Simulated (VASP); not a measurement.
# RuRhO3 (Pm-3m) in VASP: single point with r2SCAN

Aim: the single point of RuRhO3 with r2SCAN.

Program: VASP 6.6.1. These are calculated values, not measurements. Logs are shortened: lines on timing, memory, paths and dates and some standing lists are left out, and cuts for length are marked.

### 1 The cell of the first run

Symmetry: Pm-3m, No. 221, cubic system. Conventional cell: a = 3.820 Å, b = 3.820 Å, c = 3.820 Å, α = 90.00°, β = 90.00°, γ = 90.00°. Ru (site symmetry m-3m) has 12 O at 2.70 Å and 8 Rh at 3.31 Å within 3.6 Å. Within 2.5 Å of Rh (site symmetry m-3m) lie 6 O at 1.91 Å. Within 2.5 Å of O (site symmetry 4/mmm) lie 2 Rh at 1.91 Å.

### 2 Single point, r2SCAN

POSCAR

```
RuRhO3
1.0
    3.8198656596      0.0000000000      0.0000000000
    0.0000000000      3.8198656596      0.0000000000
    0.0000000000      0.0000000000      3.8198656596
Ru Rh O
1 1 3
Direct
    0.5000000000      0.5000000000      0.5000000000
    0.0000000000      0.0000000000      0.0000000000
    0.0000000000      0.5000000000      0.0000000000
    0.5000000000      0.0000000000      0.0000000000
    0.0000000000      0.0000000000      0.5000000000
```

INCAR.step1

```
SYSTEM = RuRhO3
PREC = Accurate ; ENCUT = 520
ISMEAR = 0 ; SIGMA = 0.0795
LREAL = .FALSE. ; LASPH = .TRUE.
NELM = 80 ; NBANDS = 32
GGA = PE ; ALGO = Normal
EDIFF = 1E-4 ; LWAVE = .TRUE.
LCHARG = .FALSE.
```

INCAR.step2

```
SYSTEM = RuRhO3
PREC = Accurate ; ENCUT = 520
EDIFF = 1E-6 ; ISMEAR = 0
SIGMA = 0.0795 ; LREAL = .FALSE.
LASPH = .TRUE. ; NELM = 80
ALGO = Normal ; ISIF = 2
LWAVE = .FALSE. ; LCHARG = .TRUE.
METAGGA = R2SCAN ; LMIXTAU = .TRUE.
LELF = .TRUE. ; LVHAR = .TRUE.
NBANDS = 32 ; ISTART = 1
```

KPOINTS

```
Automatic mesh
0
G
  10 10 10
  0 0 0
```

Potentials or basis: VASP PAW PBE potentials, release 64 (Ru_pv, Rh_pv, O).

The run is started by

```sh
> cat potpaw_PBE.64/Ru_pv/POTCAR potpaw_PBE.64/Rh_pv/POTCAR potpaw_PBE.64/O/POTCAR > POTCAR
> cp INCAR.step1 INCAR
> mpirun -np 1 vasp_std > vasp.out
> cp INCAR.step2 INCAR
> mpirun -np 1 vasp_std > vasp.out
```

OUTCAR:

```text
SYSTEM = RuRhO3
   PREC = Accurate
   ENCUT = 520
   EDIFF = 1E-6
   ISMEAR = 0
   LREAL = .FALSE.
   LASPH = .TRUE.
   NELM = 80
   ISIF = 2
   METAGGA = R2SCAN
   ISTART = 1

 ion  position               nearest neighbor table
   1  0.500  0.500  0.500-   2 3.31   2 3.31   2 3.31   2 3.31   2 3.31   2 3.31   2 3.31   2 3.31

   2  0.000  0.000  0.000-   3 1.91   4 1.91   5 1.91   5 1.91   3 1.91   4 1.91   1 3.31   1 3.31
                             1 3.31   1 3.31   1 3.31   1 3.31   1 3.31   1 3.31
   3  0.000  0.500  0.000-   2 1.91   2 1.91
   4  0.500  0.000  0.000-   2 1.91   2 1.91
   5  0.000  0.000  0.500-   2 1.91   2 1.91

  LATTYP: Found a simple cubic cell.
 ALAT       =     3.8198656596

  Lattice vectors:

 A1 = (   3.8198656596,   0.0000000000,   0.0000000000)
 A2 = (   0.0000000000,   3.8198656596,   0.0000000000)
 A3 = (   0.0000000000,   0.0000000000,   3.8198656596)

Analysis of symmetry for initial positions (statically):
=====================================================================
 Subroutine PRICEL returns:
 Original cell was already a primitive cell.

 Routine SETGRP: Setting up the symmetry group for a
 simple cubic supercell.

 Subroutine GETGRP returns: Found 48 space group operations
 (whereof 48 operations were pure point group operations)
 out of a pool of 48 trial point group operations.

The static configuration has the point symmetry O_h .

Analysis of symmetry for dynamics (positions and initial velocities):
=====================================================================
 Subroutine PRICEL returns:
 Original cell was already a primitive cell.

 Routine SETGRP: Setting up the symmetry group for a
 simple cubic supercell.

 Subroutine GETGRP returns: Found 48 space group operations
 (whereof 48 operations were pure point group operations)
 out of a pool of 48 trial point group operations.

The dynamic configuration has the point symmetry O_h .

 Subroutine INISYM returns: Found 48 space group operations
 (whereof 48 operations are pure point group operations),
 and found     1 'primitive' translations

----------------------------------------------------------------------------------------

                                     Primitive cell

  volume of cell :      55.7371

  direct lattice vectors                    reciprocal lattice vectors
     3.819865660  0.000000000  0.000000000     0.261789311  0.000000000  0.000000000
     0.000000000  3.819865660  0.000000000     0.000000000  0.261789311  0.000000000
     0.000000000  0.000000000  3.819865660     0.000000000  0.000000000  0.261789311

  length of vectors
     3.819865660  3.819865660  3.819865660     0.261789311  0.261789311  0.261789311

  position of ions in fractional coordinates (direct lattice)
     0.500000000  0.500000000  0.500000000
     0.000000000  0.000000000  0.000000000
     0.000000000  0.500000000  0.000000000
     0.500000000  0.000000000  0.000000000
     0.000000000  0.000000000  0.500000000

  ion indices of the primitive-cell ions
   primitive index   ion index
                 1           1
                 2           2
                 3           3
                 4           4
                 5           5

----------------------------------------------------------------------------------------

 KPOINTS: Automatic mesh

Automatic generation of k-mesh.
 Grid dimensions read from file:
 generate k-points for:   10   10   10

 Generating k-lattice:

  Cartesian coordinates                     Fractional coordinates (reciprocal lattice)
     0.026178931  0.000000000  0.000000000     0.100000000  0.000000000  0.000000000
     0.000000000  0.026178931  0.000000000     0.000000000  0.100000000  0.000000000
     0.000000000  0.000000000  0.026178931     0.000000000  0.000000000  0.100000000

  Length of vectors
     0.026178931  0.026178931  0.026178931

  Shift w.r.t. Gamma in fractional coordinates (k-lattice)
     0.000000000  0.000000000  0.000000000

 Subroutine IBZKPT returns following result:
 ===========================================

 Found     56 irreducible k-points:

 Following reciprocal coordinates:
            Coordinates               Weight
  0.000000  0.000000  0.000000      1.000000
  0.100000  0.000000  0.000000      6.000000
  0.200000  0.000000  0.000000      6.000000
  0.300000  0.000000  0.000000      6.000000
  0.400000  0.000000  0.000000      6.000000
  0.500000  0.000000  0.000000      3.000000
[... 16 lines left out ...]
  0.200000  0.100000  0.100000     24.000000
  0.300000  0.100000  0.100000     24.000000
 [... further k-points ...]
   k-points           NKPTS =     56   k-points in BZ     NKDIM =     56   number of bands    NBANDS=     32
   number of dos      NEDOS =    301   number of ions     NIONS =      5
   total plane-waves  NPLWV =  21952
   dimension x,y,z NGX =    28 NGY =   28 NGZ =   28
   dimension x,y,z NGXF=    56 NGYF=   56 NGZF=   56
   ions per type =               1   1   3
   NGX,Y,Z   is equivalent  to a cutoff of  12.19, 12.19, 12.19 a.u.
   NGXF,Y,Z  is equivalent  to a cutoff of  24.37, 24.37, 24.37 a.u.
 SYSTEM =  RuRhO3
   PREC   = accura    normal or accurate (medium, high low for compatibility)
   ISTART =      1    job   : 0-new  1-cont  2-samecut
   ICHARG =      0    charge: 1-file 2-atom 10-const
   ISPIN  =      1    spin polarized calculation?
   LNONCOLLINEAR =      F non collinear calculations
   LSORBIT =      F    spin-orbit coupling
   LASPH  =      T    aspherical Exc in radial PAW
   ENCUT  =  520.0 eV  38.22 Ry    6.18 a.u.   7.10  7.10  7.10*2*pi/ulx,y,z
   NELM   =     80;   NELMIN=  2; NELMDL=  0     # of ELM steps
   EDIFF  = 0.1E-05   stopping-criterion for ELM
   LREAL  =      F    real-space projection
   EDIFFG = 0.1E-04   stopping-criterion for IOM
   NSW    =      0    number of steps for IOM
   IBRION =     -1    ionic relax: 0-MD 1-quasi-New 2-CG
   NFREE  =      0    steps in history (QN), initial steepest desc. (CG)
   ISIF   =      2    stress and relaxation
   ISYM   =      2    0-nonsym 1-usesym 2-fastsym
   POTIM  = 0.5000    time-step for ionic-motion
   TEBEG  =    0.0;   TEEND  =   0.0 temperature during run
   PSTRESS=    0.0 pullay stress
   NELECT =      47.0000    total number of electrons
   NUPDOWN=      -1.0000    fix difference up-down
   EMIN   =  10.00;   EMAX   =-10.00  energy-range for DOS
   EFERMI =   0.00;   METHOD = LEGACY
   ISMEAR =     0;   SIGMA  =   0.08  broadening in eV -4-tet -1-fermi 0-gaus
   EFERMI_NEDOS =   21; number of points for ismear=-14 and -15
   IALGO  =     38    algorithm
   IMIX   =      4    mixing-type and parameters
     AMIX     =   0.40;   BMIX     =  1.00
     AMIX_MAG =   1.60;   BMIX_MAG =  1.00
  volume/ion in A,a.u.               =      11.15        75.23
  Fermi-wavevector in a.u.,A,eV,Ry     =   1.546652  2.922749 32.546950  2.392133
  Thomas-Fermi vector in A             =   2.651858
   LORBIT       =      0    0 simple, 1 ext, 2 COOP (PROOUT), +10 PAW based schemes
   METAGGA = R2SCAN    functional components
   LHFCALC =     F    Hartree Fock is set to
   AEXX    =    0.0000 exact exchange contribution
   IVDW    =     0    specifies the selected vdW correction
   LEPSILON=     F    determine dielectric tensor
   LRPA    =     F    only Hartree local field effects (RPA)
 non-spin polarized calculation
 Gauss-broadening in eV      SIGMA  =   0.08
  energy-cutoff  :      520.00
  volume of cell :       55.74
 maximum number of plane-waves:      1516
   NGX = 15   NGY = 15   NGZ = 15

 number of electron      46.9999993 magnetization

 Free energy of the ion-electron system (eV)
  ---------------------------------------------------
  ext. energy  EPLUGINS =         0.00000000
  ---------------------------------------------------
  free energy    TOTEN  =       -65.83039381 eV

  energy without entropy =      -65.80846240  energy(sigma->0) =      -65.81942811

 E-fermi :   7.2017     XC(G=0): -12.9991

 val. band max:        7.1948032639   @ k =   0.5000   0.5000   0.2000
 cond. band min:       7.2046323391   @ k =   0.1000   0.1000   0.0000
 fundamental gap:      0.0098290752
 Fermi energy:         7.2016659071

 k-point     1 :       0.0000    0.0000    0.0000
  band No.  band energies     occupation
      1     -42.3995      2.00000
      2     -42.3995      2.00000
      3     -42.3995      2.00000
      4     -36.3966      2.00000
      5     -36.3966      2.00000
      6     -36.3966      2.00000
[... 24 lines left out ...]
     31      20.0773      0.00000
     32      20.7777      0.00000

 k-point     2 :       0.1000    0.0000    0.0000
  band No.  band energies     occupation
      1     -42.4014      2.00000
      2     -42.3994      2.00000
      3     -42.3994      2.00000
      4     -36.3976      2.00000
      5     -36.3965      2.00000
      6     -36.3965      2.00000
[... 24 lines left out ...]
     31      19.3980      0.00000
     32      20.3320      0.00000

 k-point     3 :       0.2000    0.0000    0.0000
  band No.  band energies     occupation
      1     -42.4062      2.00000
      2     -42.3992      2.00000
      3     -42.3992      2.00000
      4     -36.4003      2.00000
      5     -36.3963      2.00000
      6     -36.3963      2.00000
[... 24 lines left out ...]
     31      17.9102      0.00000
     32      20.4382      0.00000

 k-point     4 :       0.3000    0.0000    0.0000
  band No.  band energies     occupation
      1     -42.4122      2.00000
      2     -42.3989      2.00000
      3     -42.3989      2.00000
      4     -36.4036      2.00000
      5     -36.3961      2.00000
      6     -36.3961      2.00000
[... 24 lines left out ...]
     31      17.3832      0.00000
     32      20.1292      0.00000

 k-point     5 :       0.4000    0.0000    0.0000
  band No.  band energies     occupation
      1     -42.4170      2.00000
      2     -42.3986      2.00000
      3     -42.3986      2.00000
      4     -36.4063      2.00000
      5     -36.3959      2.00000
      6     -36.3959      2.00000
[... 584 lines left out ...]
     31      16.0262      0.00000
     32      17.3834      0.00000

 k-point    22 :       0.1000    0.1000    0.1000
  band No.  band energies     occupation
      1     -42.4012      2.00000
      2     -42.4012      2.00000
      3     -42.4012      2.00000
      4     -36.3976      2.00000
      5     -36.3974      2.00000
      6     -36.3974      2.00000
[... 24 lines left out ...]
     31      19.3876      0.00000
     32      19.3876      0.00000

 k-point    23 :       0.2000    0.1000    0.1000
  band No.  band energies     occupation
      1     -42.4060      2.00000
      2     -42.4009      2.00000
      3     -42.4009      2.00000
      4     -36.4001      2.00000
      5     -36.3973      2.00000
      6     -36.3972      2.00000
[... 24 lines left out ...]
     31      17.9556      0.00000
     32      19.3150      0.00000

 k-point    24 :       0.3000    0.1000    0.1000
  band No.  band energies     occupation
      1     -42.4120      2.00000
      2     -42.4006      2.00000
      3     -42.4006      2.00000
      4     -36.4034      2.00000
      5     -36.3970      2.00000
      6     -36.3970      2.00000
[... 24 lines left out ...]
     31      17.3832      0.00000
     32      19.1180      0.00000

 [... further k-points ...]

------------------------ aborting loop because EDIFF is reached ----------------------------------------

  FORCE on cell =-STRESS in cart. coord.  units (eV):
  Direction    XX          YY          ZZ          XY          YZ          ZX
  --------------------------------------------------------------------------------------
  -------------------------------------------------------------------------------------
  Total        0.1929073      0.1929073      0.1929073     -0.0000000      0.0000000     -0.0000000
  in kB        5.5451710      5.5451710      5.5451710     -0.0000000      0.0000000     -0.0000000
  external PRESSURE =       5.5451710 kB  Pullay stress =       0.0000000 kB

 VOLUME and BASIS-vectors are now :
 -----------------------------------------------------------------------------
  energy-cutoff  :      520.00
  volume of cell :       55.74
      direct lattice vectors                 reciprocal lattice vectors
     3.819865660  0.000000000  0.000000000     0.261789311  0.000000000  0.000000000
     0.000000000  3.819865660  0.000000000     0.000000000  0.261789311  0.000000000
     0.000000000  0.000000000  3.819865660     0.000000000  0.000000000  0.261789311

 POSITION                                       TOTAL-FORCE (eV/Angst)
 -----------------------------------------------------------------------------------
      1.90993      1.90993      1.90993         0.000000      0.000000      0.000000
      0.00000      0.00000      0.00000         0.000000      0.000000      0.000000
      0.00000      1.90993      0.00000         0.000000      0.000000      0.000000
      1.90993      0.00000      0.00000         0.000000      0.000000      0.000000
      0.00000      0.00000      1.90993         0.000000      0.000000      0.000000
 -----------------------------------------------------------------------------------
    total drift:                                0.000000      0.000000     -0.000000

  FREE ENERGIE OF THE ION-ELECTRON SYSTEM (eV)
  ---------------------------------------------------
  free  energy   TOTEN  =       -65.8303938116 eV

  energy  without entropy=      -65.8084624028  energy(sigma->0) =      -65.81942811
```

Run time: 3.6 min. Hardware: 1 thread of AMD EPYC 7R13 (Zen 3), shared host; peak memory 0.2 GiB.

What came out:

| Quantity | Value |
| --- | --- |
| Free energy | -65.8304 eV |
| Pressure | 0.6 GPa |
| Band gap on the k mesh | zero (an odd number of electrons rules out a gap without spin polarisation) |

Levels at points of the mesh, in eV from the Fermi level:
```tsv
k point	band 21	band 22	band 23	band 24	band 25	band 26
(0.00, 0.00, 0.00)	-3.00	-1.37	-1.37	-0.48	-0.48	-0.48
(0.50, 0.00, 0.00)	-0.61	-0.39	-0.38	-0.38	0.11	0.50
(0.50, 0.50, 0.00)	-0.97	-0.54	0.15	0.61	0.76	0.76
(0.50, 0.50, 0.50)	-0.75	-0.35	-0.35	0.02	0.02	0.02
```

Caveat: the PAW data sets were made with another functional, which shifts forces and pressure a little; an odd number of electrons without spin polarisation forces a metal; a magnetic or distorted state may lie lower.
